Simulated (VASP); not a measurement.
# Gd in VASP: single point with PBE

Aim: the single point of Gd with PBE.

Program: VASP 6.6.1. These are calculated values, not measurements. Logs are shortened: lines on timing, memory, paths and dates and some standing lists are left out, and cuts for length are marked.

**1. The cell of the first run**

The cell holds a cluster in a box, 1 atom: a = 8.000 Å, b = 8.000 Å, c = 8.000 Å, α = 90.00°, β = 90.00°, γ = 90.00°.

**2. Single point, PBE**

File INCAR:

```
PREC = Accurate ; ENCUT = 520
EDIFF = 1E-6 ; ISMEAR = -1
SIGMA = 0.1 ; LREAL = F
LASPH = T ; NELM = 200
ALGO = Normal ; ISIF = 2
LWAVE = F ; LCHARG = T
GGA = PE ; LELF = T
LVHAR = T ; NBANDS = 15
GGA_COMPAT = F ; LMAXMIX = 6
```

File KPOINTS:

```
regular mesh
0
Gamma
  1 1 1
```

File POSCAR:

```
Gd
1.0
    8.0000000000      0.0000000000      0.0000000000
    0.0000000000      8.0000000000      0.0000000000
    0.0000000000      0.0000000000      8.0000000000
Gd
1
Direct
    0.5100000000      0.5200000000      0.4900000000
```

Potentials or basis: VASP PAW PBE potentials, release 64 (Gd).

On the command line:

```sh
$ cat potpaw_PBE.64/Gd/POTCAR > POTCAR
$ mpirun -np 1 vasp_gam > vasp.out
```

OUTCAR:

```text
PREC = Accurate
   ENCUT = 520
   EDIFF = 1E-6
   ISMEAR = -1
   LREAL = F
   LASPH = T
   NELM = 200
   ISIF = 2
   GGA = PE

 ion  position               nearest neighbor table
   1  0.510  0.520  0.490-

  LATTYP: Found a simple cubic cell.
 ALAT       =     8.0000000000

  Lattice vectors:

 A1 = (   8.0000000000,   0.0000000000,   0.0000000000)
 A2 = (   0.0000000000,   8.0000000000,   0.0000000000)
 A3 = (   0.0000000000,   0.0000000000,   8.0000000000)

Analysis of symmetry for initial positions (statically):
=====================================================================
 Subroutine PRICEL returns:
 Original cell was already a primitive cell.

 Routine SETGRP: Setting up the symmetry group for a
 simple cubic supercell.

 Subroutine GETGRP returns: Found 48 space group operations
 (whereof  2 operations were pure point group operations)
 out of a pool of 48 trial point group operations.

The static configuration has the point symmetry C_1h.
 The point group associated with its full space group is O_h .

Analysis of symmetry for dynamics (positions and initial velocities):
=====================================================================
 Subroutine PRICEL returns:
 Original cell was already a primitive cell.

 Routine SETGRP: Setting up the symmetry group for a
 simple cubic supercell.

 Subroutine GETGRP returns: Found 48 space group operations
 (whereof  2 operations were pure point group operations)
 out of a pool of 48 trial point group operations.

The dynamic configuration has the point symmetry C_1h.
 The point group associated with its full space group is O_h .

 Subroutine INISYM returns: Found 48 space group operations
 (whereof  2 operations are pure point group operations),
 and found     1 'primitive' translations

----------------------------------------------------------------------------------------

                                     Primitive cell

  volume of cell :     512.0000

  direct lattice vectors                    reciprocal lattice vectors
     8.000000000  0.000000000  0.000000000     0.125000000  0.000000000  0.000000000
     0.000000000  8.000000000  0.000000000     0.000000000  0.125000000  0.000000000
     0.000000000  0.000000000  8.000000000     0.000000000  0.000000000  0.125000000

  length of vectors
     8.000000000  8.000000000  8.000000000     0.125000000  0.125000000  0.125000000

  position of ions in fractional coordinates (direct lattice)
     0.510000000  0.520000000  0.490000000

  ion indices of the primitive-cell ions
   primitive index   ion index
                 1           1

----------------------------------------------------------------------------------------

 KPOINTS: regular mesh

Automatic generation of k-mesh.
 Grid dimensions read from file:
 generate k-points for:    1    1    1

 Generating k-lattice:

  Cartesian coordinates                     Fractional coordinates (reciprocal lattice)
     0.125000000  0.000000000  0.000000000     1.000000000  0.000000000  0.000000000
     0.000000000  0.125000000  0.000000000     0.000000000  1.000000000  0.000000000
     0.000000000  0.000000000  0.125000000     0.000000000  0.000000000  1.000000000

  Length of vectors
     0.125000000  0.125000000  0.125000000

  Shift w.r.t. Gamma in fractional coordinates (k-lattice)
     0.000000000  0.000000000  0.000000000

 Subroutine IBZKPT returns following result:
 ===========================================

 Found      1 irreducible k-points:

 Following reciprocal coordinates:
            Coordinates               Weight
  0.000000  0.000000  0.000000      1.000000
   k-points           NKPTS =      1   k-points in BZ     NKDIM =      1   number of bands    NBANDS=     15
   number of dos      NEDOS =    301   number of ions     NIONS =      1
   total plane-waves  NPLWV = 216000
   dimension x,y,z NGX =    60 NGY =   60 NGZ =   60
   dimension x,y,z NGXF=   120 NGYF=  120 NGZF=  120
   ions per type =               1
   NGX,Y,Z   is equivalent  to a cutoff of  12.47, 12.47, 12.47 a.u.
   NGXF,Y,Z  is equivalent  to a cutoff of  24.94, 24.94, 24.94 a.u.
 SYSTEM =  unknown system
   PREC   = accura    normal or accurate (medium, high low for compatibility)
   ISTART =      0    job   : 0-new  1-cont  2-samecut
   ICHARG =      2    charge: 1-file 2-atom 10-const
   ISPIN  =      1    spin polarized calculation?
   LNONCOLLINEAR =      F non collinear calculations
   LSORBIT =      F    spin-orbit coupling
   LASPH  =      T    aspherical Exc in radial PAW
   ENCUT  =  520.0 eV  38.22 Ry    6.18 a.u.  14.87 14.87 14.87*2*pi/ulx,y,z
   NELM   =    200;   NELMIN=  2; NELMDL= -5     # of ELM steps
   EDIFF  = 0.1E-05   stopping-criterion for ELM
   LREAL  =      F    real-space projection
   EDIFFG = 0.1E-04   stopping-criterion for IOM
   NSW    =      0    number of steps for IOM
   IBRION =     -1    ionic relax: 0-MD 1-quasi-New 2-CG
   NFREE  =      0    steps in history (QN), initial steepest desc. (CG)
   ISIF   =      2    stress and relaxation
   ISYM   =      2    0-nonsym 1-usesym 2-fastsym
   POTIM  = 0.5000    time-step for ionic-motion
   TEBEG  =    0.0;   TEEND  =   0.0 temperature during run
   PSTRESS=    0.0 pullay stress
   NELECT =      18.0000    total number of electrons
   NUPDOWN=      -1.0000    fix difference up-down
   EMIN   =  10.00;   EMAX   =-10.00  energy-range for DOS
   EFERMI =   0.00;   METHOD = LEGACY
   ISMEAR =    -1;   SIGMA  =   0.10  broadening in eV -4-tet -1-fermi 0-gaus
   EFERMI_NEDOS =   21; number of points for ismear=-14 and -15
   IALGO  =     38    algorithm
   IMIX   =      4    mixing-type and parameters
     AMIX     =   0.40;   BMIX     =  1.00
     AMIX_MAG =   1.60;   BMIX_MAG =  1.00
  volume/ion in A,a.u.               =     512.00      3455.15
  Fermi-wavevector in a.u.,A,eV,Ry     =   0.536302  1.013463  3.913298  0.287619
  Thomas-Fermi vector in A             =   1.561559
   LORBIT       =      0    0 simple, 1 ext, 2 COOP (PROOUT), +10 PAW based schemes
   GGA     = PE    functional components
   LHFCALC =     F    Hartree Fock is set to
   AEXX    =    0.0000 exact exchange contribution
   IVDW    =     0    specifies the selected vdW correction
   LEPSILON=     F    determine dielectric tensor
   LRPA    =     F    only Hartree local field effects (RPA)
 non-spin polarized calculation
  energy-cutoff  :      520.00
  volume of cell :      512.00
 maximum number of plane-waves:      6903
 NGX is ok and might be reduce to    60
   NGX = 29   NGY = 29   NGZ = 29

 number of electron      18.0000002 magnetization

 Free energy of the ion-electron system (eV)
  ---------------------------------------------------
  ext. energy  EPLUGINS =         0.00000000
  ---------------------------------------------------
  free energy    TOTEN  =        -2.55788340 eV

  energy without entropy =       -1.60141397  energy(sigma->0) =       -2.07964868

 E-fermi :  -2.5442     XC(G=0):  -2.4326

 val. band max:       -2.5724344997   @ k =   0.0000   0.0000   0.0000
 cond. band min:      -1.2195258471   @ k =   0.0000   0.0000   0.0000
 fundamental gap:      1.3529086526
 Fermi energy:        -2.5442488220

 k-point     1 :       0.0000    0.0000    0.0000
  band No.  band energies     occupation
      1     -45.8697      2.00000
      2     -24.0941      2.00000
      3     -24.0941      2.00000
      4     -24.0941      2.00000
      5      -3.3897      1.99957
      6      -2.5735      1.14539
      7      -2.5735      1.14538
      8      -2.5735      1.14536
      9      -2.5728      1.14156
     10      -2.5727      1.14137
     11      -2.5727      1.14136
     12      -2.5724      1.14000
     13      -1.2195      0.00000
     14      -1.2195      0.00000
     15      -1.0161      0.00000

------------------------ aborting loop because EDIFF is reached ----------------------------------------

  FORCE on cell =-STRESS in cart. coord.  units (eV):
  Direction    XX          YY          ZZ          XY          YZ          ZX
  --------------------------------------------------------------------------------------
  -------------------------------------------------------------------------------------
  Total       -0.8248042     -0.8248042     -0.8248042     -0.0000000      0.0000000     -0.0000000
  in kB       -2.5810208     -2.5810208     -2.5810208     -0.0000000      0.0000000     -0.0000000
  external PRESSURE =      -2.5810208 kB  Pullay stress =       0.0000000 kB

 VOLUME and BASIS-vectors are now :
 -----------------------------------------------------------------------------
  energy-cutoff  :      520.00
  volume of cell :      512.00
      direct lattice vectors                 reciprocal lattice vectors
     8.000000000  0.000000000  0.000000000     0.125000000  0.000000000  0.000000000
     0.000000000  8.000000000  0.000000000     0.000000000  0.125000000  0.000000000
     0.000000000  0.000000000  8.000000000     0.000000000  0.000000000  0.125000000

 POSITION                                       TOTAL-FORCE (eV/Angst)
 -----------------------------------------------------------------------------------
      4.08000      4.16000      3.92000         0.000000      0.000000      0.000000
 -----------------------------------------------------------------------------------
    total drift:                                0.000021      0.000031     -0.000020

  FREE ENERGIE OF THE ION-ELECTRON SYSTEM (eV)
  ---------------------------------------------------
  free  energy   TOTEN  =        -2.5578833964 eV

  energy  without entropy=       -1.6014139721  energy(sigma->0) =       -2.07964868
```

It took 2 min on 1 thread of AMD EPYC 7R13 (Zen 3), shared host; peak memory 0.44 GiB.

What came out:

```yaml
Free_energy: -2.5579 eV
Gap_between_the_frontier_levels: zero (filled and empty bands touch)
```

Caveat: spin-orbit coupling is left out, which moves the levels of the heavy elements; the run has no spin polarisation; semilocal functionals describe open f shells poorly, which spoils levels, moments and volumes.
